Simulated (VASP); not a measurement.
Consider the following.

```
CELL_PARAMETERS angstrom
      1.79106    -3.10221     0.00000
      1.79106     3.10221     0.00000
      0.00000     0.00000     5.09998
ATOMIC_POSITIONS crystal
  Pt 0.00000 0.00000 0.00000
  S  0.33333 0.66667 0.23000
  S  0.66667 0.33333 0.77000
```

Level of theory: PBE GGA, VASP's PBE PAW potentials (set 64) (plane waves; VASP). Run with 300 eV cut-off, 6×6×4 Γ-centred mesh, Fermi-Dirac smearing of 0.020 eV, potentials Pt S.

At this cut-off the stress carries a Pulay error, which pulls relaxed volumes low. Energy and stress use the plane-wave basis of the starting cell.

Problem. The ions, cell shape and volume are relaxed. What does this cell relax into?

Solution. 
```
CELL_PARAMETERS angstrom
      1.78987    -3.10015     0.00000
      1.78987     3.10015     0.00000
      0.00000     0.00000     5.50676
ATOMIC_POSITIONS crystal
  Pt 0.00000 0.00000 0.00000
  S  0.33333 0.66667 0.22134
  S  0.66667 0.33333 0.77866
```
Space group P-3m1 (164), at a tolerance of 0.03 Å.

Problem. How do energy and volume change from the first to the last step?

Solution. The energy (σ→0) changes by -13.6 meV/atom and the volume by +7.8 %, in 22 ionic steps.

```csv
step,E(σ→0) (eV),max force (eV/Å),pressure (GPa),volume (Å³)
1,-15.3852,0.510,4.05,56.67
2,-15.3543,0.599,-5.75,60.68
3,-15.4090,0.037,-0.24,58.21
4,-15.4139,0.028,-0.10,58.24
5,-15.4161,0.118,0.09,58.27
6,-15.4161,0.112,0.08,58.27
7,-15.4174,0.072,0.36,58.37
8,-15.4190,0.022,1.02,58.58
9,-15.4195,0.019,0.97,58.66
10,-15.4206,0.010,0.80,58.90
11,-15.4225,0.009,0.43,59.37
12,-15.4245,0.044,-0.23,60.32
13,-15.4247,0.061,-0.56,60.78
14,-15.4254,0.033,-0.43,61.07
15,-15.4257,0.007,-0.23,61.47
16,-15.4258,0.017,-0.04,61.30
17,-15.4259,0.021,0.01,61.24
18,-15.4259,0.028,0.14,61.13
19,-15.4259,0.025,0.06,61.19
20,-15.4259,0.026,0.09,61.16
21,-15.4259,0.013,0.05,61.14
22,-15.4259,0.000,0.01,61.11
```

The structure is a typed PtS2 crystal (P-3m1). This run relaxes it. PtS2 is layered, and no dispersion correction was used: plain PBE misses the van der Waals attraction between layers, so the relaxed c axis and volume come out too large. Symmetry was kept, so distortions that lower it aren't found. The run is one of a series of settings (EDIFFG = -0.01, IBRION = 2, ISIF = 3, NSW = 50 against the base run), some of them coarse on purpose.
